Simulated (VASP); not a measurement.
# NdSb (P6_3/mmc) in VASP: notebook

Runs on NdSb. Level: PBEsol. Tasks: single point.

All numbers are computed with VASP 6.6.1; they aren't measurements. Logs are shortened: lines on timing, memory, paths and dates and some standing lists are left out, and cuts for length are marked.

## 1. The cell of the first run

The structure is hexagonal, space group P6_3/mmc (No. 194). Conventional cell: a = 4.598 Å, b = 4.598 Å, c = 6.931 Å, α = 90.00°, β = 90.00°, γ = 120.00°. Nd (site symmetry -6m2) has 6 Sb at 3.17 Å and 6 Nd at 4.37 Å within 4.4 Å. Within 4.2 Å of Sb (site symmetry -3m) lie 6 Nd at 3.17 Å and 2 Sb at 3.47 Å.

## 2. Single point, PBEsol, collinear spin, ferromagnetic start

The input, INCAR:

```
  PREC = Accurate
  ENCUT = 520
  EDIFF = 1E-6
  ISMEAR = 0
  SIGMA = 0.05
  LREAL = F
  LASPH = T
  NELM = 150
  ALGO = Normal
  ISIF = 2
  LWAVE = F
  LCHARG = F
  ISPIN = 2
  MAGMOM = 3 3 0 0
  LORBIT = 11
  LMAXMIX = 6
  GGA = PS
  NBANDS = 31
```

The input, KPOINTS:

```
regular mesh
0
Gamma
  8 8 6
```

The input, POSCAR:

```
NdSb
1.0
    4.5978296829      0.0000000000      0.0000000000
   -2.2989148414      3.9818373077      0.0000000000
    0.0000000000      0.0000000000      6.9314872605
Nd Sb
2 2
Direct
    0.3333333333      0.6666666667      0.2500000000
    0.6666666667      0.3333333333      0.7500000000
    0.0000000000      0.0000000000      0.0000000000
    0.0000000000      0.0000000000      0.5000000000
```

Potentials or basis: VASP PAW PBE potentials, release 64 (Nd, Sb).

Launch:

```console
$ cat potpaw_PBE.64/Nd/POTCAR potpaw_PBE.64/Sb/POTCAR > POTCAR
$ mpirun -np 1 vasp_std > vasp.out
```

OUTCAR:

```text
PREC = Accurate
   ENCUT = 520
   EDIFF = 1E-6
   ISMEAR = 0
   LREAL = F
   LASPH = T
   NELM = 150
   ISIF = 2
   ISPIN = 2
   LORBIT = 11
   GGA = PS

 ion  position               nearest neighbor table
   1  0.333  0.667  0.250-   3 3.17   4 3.17   3 3.17   4 3.17   3 3.17   4 3.17
   2  0.667  0.333  0.750-   3 3.17   4 3.17   3 3.17   4 3.17   3 3.17   4 3.17
   3  0.000  0.000  0.000-   1 3.17   2 3.17   2 3.17   1 3.17   2 3.17   1 3.17   4 3.47   4 3.47

   4  0.000  0.000  0.500-   1 3.17   2 3.17   2 3.17   1 3.17   2 3.17   1 3.17   3 3.47   3 3.47

  LATTYP: Found a hexagonal cell.
 ALAT       =     4.5978296829
 C/A-ratio  =     1.5075563339

  Lattice vectors:

 A1 = (   4.5978296829,   0.0000000000,   0.0000000000)
 A2 = (  -2.2989148414,   3.9818373077,   0.0000000000)
 A3 = (   0.0000000000,   0.0000000000,   6.9314872605)

Analysis of symmetry for initial positions (statically):
=====================================================================
 Subroutine PRICEL returns:
 Original cell was already a primitive cell.

 Routine SETGRP: Setting up the symmetry group for a
 hexagonal supercell.

 Subroutine GETGRP returns: Found 24 space group operations
 (whereof 12 operations were pure point group operations)
 out of a pool of 24 trial point group operations.

The static configuration has the point symmetry D_3d.
 The point group associated with its full space group is D_6h.

Analysis of symmetry for dynamics (positions and initial velocities):
=====================================================================
 Subroutine PRICEL returns:
 Original cell was already a primitive cell.

 Routine SETGRP: Setting up the symmetry group for a
 hexagonal supercell.

 Subroutine GETGRP returns: Found 24 space group operations
 (whereof 12 operations were pure point group operations)
 out of a pool of 24 trial point group operations.

The dynamic configuration has the point symmetry D_3d.
 The point group associated with its full space group is D_6h.

Analysis of structural, dynamic, and magnetic symmetry:
=====================================================================
 Subroutine PRICEL returns:
 Original cell was already a primitive cell.

 Routine SETGRP: Setting up the symmetry group for a
 hexagonal supercell.

[... 130 lines left out ...]
  volume/ion in A,a.u.               =      31.73       214.09
  Fermi-wavevector in a.u.,A,eV,Ry     =   1.095255  2.069731 16.321313  1.199583
  Thomas-Fermi vector in A             =   2.231575
   LORBIT       =     11    0 simple, 1 ext, 2 COOP (PROOUT), +10 PAW based schemes
   GGA     = PS    functional components
   LHFCALC =     F    Hartree Fock is set to
   AEXX    =    0.0000 exact exchange contribution
   IVDW    =     0    specifies the selected vdW correction
   LEPSILON=     F    determine dielectric tensor
   LRPA    =     F    only Hartree local field effects (RPA)
 spin polarized calculation
 Gauss-broadening in eV      SIGMA  =   0.05
  energy-cutoff  :      520.00
  volume of cell :      126.90
 maximum number of plane-waves:      3458
 NGX is ok and might be reduce to    36
   NGX = 17   NGY = 17   NGZ = 25

 number of electron      38.0000000 magnetization       6.9085334

 Free energy of the ion-electron system (eV)
  ---------------------------------------------------
  ext. energy  EPLUGINS =         0.00000000
  ---------------------------------------------------
  free energy    TOTEN  =       -26.83151567 eV

  energy without entropy =      -26.81314902  energy(sigma->0) =      -26.82233234

 E-fermi :   5.5176     XC(G=0):  -9.8303

 val. band max:        5.5154242358   @ k =   0.5000  -0.0000   0.0000
 cond. band min:       5.5192076462   @ k =   0.2500  -0.0000   0.3333
 fundamental gap:      0.0037834104
 Fermi energy:         5.5175817923

 spin component 1

 k-point     1 :       0.0000    0.0000    0.0000
  band No.  band energies     occupation
      1     -31.7821      1.00000
      2     -31.7665      1.00000
      3     -13.1138      1.00000
      4     -13.0176      1.00000
      5     -13.0176      1.00000
      6     -12.9972      1.00000
[... 805 lines left out ...]
     30       6.0235      0.00000
     31       6.7894      0.00000

 [... further k-points ...]

 spin component 2

 k-point     1 :       0.0000    0.0000    0.0000
  band No.  band energies     occupation
      1     -30.2745      1.00000
      2     -30.2561      1.00000
      3     -11.9993      1.00000
      4     -11.9086      1.00000
      5     -11.9086      1.00000
      6     -11.8866      1.00000
[... 805 lines left out ...]
     30       8.1893      0.00000
     31       8.1917      0.00000

 [... further k-points ...]
[... 5 lines left out ...]
  --------------------------------------------------------------------------------------
  -------------------------------------------------------------------------------------
  Total        0.0163154      0.0163154      0.3820090      0.0000000     -0.0000000     -0.0000000
  in kB        0.2059898      0.2059898      4.8230451      0.0000000     -0.0000000     -0.0000000
  external PRESSURE =       1.7450082 kB  Pullay stress =       0.0000000 kB

 VOLUME and BASIS-vectors are now :
 -----------------------------------------------------------------------------
  energy-cutoff  :      520.00
  volume of cell :      126.90
      direct lattice vectors                 reciprocal lattice vectors
     4.597829683  0.000000000  0.000000000     0.217493920  0.125570173  0.000000000
    -2.298914841  3.981837308  0.000000000     0.000000000  0.251140346  0.000000000
     0.000000000  0.000000000  6.931487260     0.000000000  0.000000000  0.144269182

 POSITION                                       TOTAL-FORCE (eV/Angst)
 -----------------------------------------------------------------------------------
     -0.00000      2.65456      1.73287        -0.000000      0.000000      0.000000
      2.29891      1.32728      5.19862         0.000000     -0.000000      0.000000
      0.00000      0.00000      0.00000        -0.000000      0.000000      0.000000
      0.00000      0.00000      3.46574        -0.000000      0.000000      0.000000
 -----------------------------------------------------------------------------------
    total drift:                                0.000000     -0.000000      0.000000

  FREE ENERGIE OF THE ION-ELECTRON SYSTEM (eV)
  ---------------------------------------------------
  free  energy   TOTEN  =       -26.8315156705 eV

  energy  without entropy=      -26.8131490193  energy(sigma->0) =      -26.82233234

 total charge

# of ion       s       p       d       f       tot
--------------------------------------------------
    1        1.975   5.415   0.485   3.257  11.131
    2        1.975   5.415   0.485   3.257  11.131
    3        1.137   1.385   0.019   0.000   2.542
    4        1.137   1.385   0.019   0.000   2.542
--------------------------------------------------
tot          6.224  13.600   1.009   6.513  27.346

 magnetization (x)

# of ion       s       p       d       f       tot
--------------------------------------------------
    1       -0.011  -0.120   0.062   3.182   3.113
    2       -0.011  -0.120   0.062   3.182   3.113
    3       -0.007  -0.037   0.004   0.000  -0.040
    4       -0.007  -0.037   0.004   0.000  -0.040
--------------------------------------------------
tot         -0.037  -0.313   0.133   6.364   6.147
```

OSZICAR:

```text
N       E                     dE             d eps       ncg     rms          rms(c)
DAV:   1     0.430760618770E+03    0.43076E+03   -0.12562E+04  5363   0.247E+03
DAV:   2     0.546119696793E+02   -0.37615E+03   -0.35510E+03  6935   0.381E+02
DAV:   3    -0.204181217312E+02   -0.75030E+02   -0.71620E+02  9081   0.246E+02
[... 14 lines left out ...]
DAV:  18    -0.268314903206E+02    0.80974E-05   -0.10978E-04  9738   0.948E-02    0.516E-01
DAV:  19    -0.268314957034E+02   -0.53829E-05   -0.21539E-05  9304   0.589E-02    0.301E-01
DAV:  20    -0.268315133899E+02   -0.17686E-04   -0.21782E-05  8720   0.568E-02    0.117E-01
DAV:  21    -0.268315153216E+02   -0.19317E-05   -0.50933E-06  7389   0.297E-02    0.133E-02
DAV:  22    -0.268315156705E+02   -0.34894E-06   -0.67984E-07  4907   0.152E-02
   1 F= -.26831516E+02 E0= -.26822332E+02  d E =-.183667E-01  mag=     6.9086
```

Run time: 5.3 min. Hardware: 1 thread of Intel Xeon 6975P-C (Granite Rapids), shared host; peak memory 0.46 GiB.

What came out:

* Free energy: -26.8315 eV
* Pressure: 0.2 GPa
* Net moment: 6.91 μB per cell
* Site moments: Nd +3.11; Sb -0.04 μB
* Valence electrons inside the program's atomic spheres: Nd 11.13; Sb 2.54

Stress tensor (GPa, compression positive):
```
0.02 0.00 0.00
0.00 0.02 0.00
0.00 0.00 0.48
```

Levels at points of the mesh, in eV from the Fermi level:
Spin up:
```
           k point  band 19  band 20  band 21  band 22  band 23  band 24  band 25  band 26
(0.00, 0.00, 0.00)    -0.35    -0.22    -0.22    -0.13     0.04     0.06     0.06     0.21
(0.50, 0.00, 0.00)    -0.36    -0.29    -0.27    -0.04     0.00     0.04     0.10     0.10
(0.00, 0.00, 0.50)    -0.31    -0.31    -0.31    -0.31     0.03     0.03     0.14     0.14
(0.50, 0.00, 0.50)    -0.30    -0.30    -0.21    -0.21    -0.01    -0.01     0.15     0.15
```
Spin down:
| k point | band 13 | band 14 | band 15 | band 16 | band 17 | band 18 | band 19 | band 20 |
| --- | --- | --- | --- | --- | --- | --- | --- | --- |
| (0.00, 0.00, 0.00) | -1.75 | -0.71 | -0.71 | 0.85 | 1.32 | 1.45 | 1.47 | 1.47 |
| (0.50, 0.00, 0.00) | -1.77 | -1.72 | -0.94 | -0.03 | 1.24 | 1.64 | 1.71 | 1.75 |
| (0.00, 0.00, 0.50) | -1.42 | -1.42 | -1.42 | -1.42 | 1.43 | 1.43 | 1.79 | 1.79 |
| (0.50, 0.00, 0.50) | -1.58 | -1.58 | -1.36 | -1.36 | 1.10 | 1.10 | 1.74 | 1.74 |

Caveat: the magnetic or orbital state may not be the lowest; the PAW data sets were made with another functional, which shifts forces and pressure a little; spin-orbit coupling is left out, which moves the levels of the heavy elements; semilocal functionals describe open f shells poorly, which spoils levels, moments and volumes.

## 3. Single point, PBEsol, collinear spin, ferromagnetic start

The input, INCAR:

```
ALGO     = Normal         # electronic algorithm
EDIFF    = 1E-6           # SCF threshold, eV
ENCUT    = 520            # plane-wave cutoff, eV
GGA      = PS             # functional
ISIF     = 2              # what is computed and relaxed
ISMEAR   = 0              # smearing method
ISPIN    = 2              # spin polarisation
LASPH    = T              # aspherical terms in the spheres
LCHARG   = F              # write CHGCAR
LMAXMIX  = 6              # l up to which the mixer works
LORBIT   = 11             # projections on sites
LREAL    = F              # projectors in reciprocal space
LWAVE    = F              # write WAVECAR
MAGMOM   = 3.65 3.65 0 0  # initial moments
NBANDS   = 31             # bands
NELM     = 150            # most SCF steps
PREC     = Accurate       # precision mode
SIGMA    = 0.05           # smearing width, eV
```

The input, KPOINTS:

```
k-points
0
Gamma
  8 8 6
```

POSCAR is that of step 2.

Potentials or basis: VASP PAW PBE potentials, release 64 (Nd, Sb).

Launch:

```console
$ cat potpaw_PBE.64/Nd/POTCAR potpaw_PBE.64/Sb/POTCAR > POTCAR
$ mpirun -np 1 vasp_std > vasp.out
```

Wall time 4.4 min (1 thread of Intel Xeon 6975P-C (Granite Rapids), shared host); peak memory 0.47 GiB.

The run converged. Its results:

- Free energy: -26.8315 eV
- Pressure: 0.3 GPa
- Net moment: 6.91 μB per cell
- Site moments: Nd +3.11; Sb -0.04 μB
- Valence electrons inside the program's atomic spheres: Nd 11.13; Sb 2.54

Stress tensor (GPa, compression positive):
```
0.13 0.00 0.00
0.00 0.13 0.00
0.00 0.00 0.59
```

Levels at points of the mesh, in eV from the Fermi level:
Spin up:
```tsv
k point	band 19	band 20	band 21	band 22	band 23	band 24	band 25	band 26
(0.00, 0.00, 0.00)	-0.35	-0.22	-0.22	-0.13	0.04	0.06	0.06	0.21
(0.50, 0.00, 0.00)	-0.36	-0.29	-0.27	-0.04	0.00	0.04	0.10	0.10
(0.00, 0.00, 0.50)	-0.31	-0.31	-0.31	-0.31	0.03	0.03	0.14	0.14
(0.50, 0.00, 0.50)	-0.30	-0.30	-0.21	-0.21	-0.01	-0.01	0.15	0.15
```
Spin down:
| k point | band 12 | band 13 | band 14 | band 15 | band 16 | band 17 | band 18 | band 19 | band 20 | band 21 |
| --- | --- | --- | --- | --- | --- | --- | --- | --- | --- | --- |
| (0.00, 0.00, 0.00) | -1.75 | -1.75 | -0.71 | -0.71 | 0.85 | 1.32 | 1.45 | 1.47 | 1.47 | 1.62 |
| (0.50, 0.00, 0.00) | -2.88 | -1.77 | -1.72 | -0.94 | -0.03 | 1.24 | 1.64 | 1.71 | 1.75 | 1.86 |
| (0.00, 0.00, 0.50) | -1.80 | -1.42 | -1.42 | -1.42 | -1.42 | 1.43 | 1.43 | 1.79 | 1.79 | 1.79 |
| (0.50, 0.00, 0.50) | -2.63 | -1.58 | -1.58 | -1.36 | -1.36 | 1.10 | 1.10 | 1.74 | 1.74 | 1.91 |

Caveat: the magnetic or orbital state may not be the lowest; the PAW data sets were made with another functional, which shifts forces and pressure a little; spin-orbit coupling is left out, which moves the levels of the heavy elements; semilocal functionals describe open f shells poorly, which spoils levels, moments and volumes.
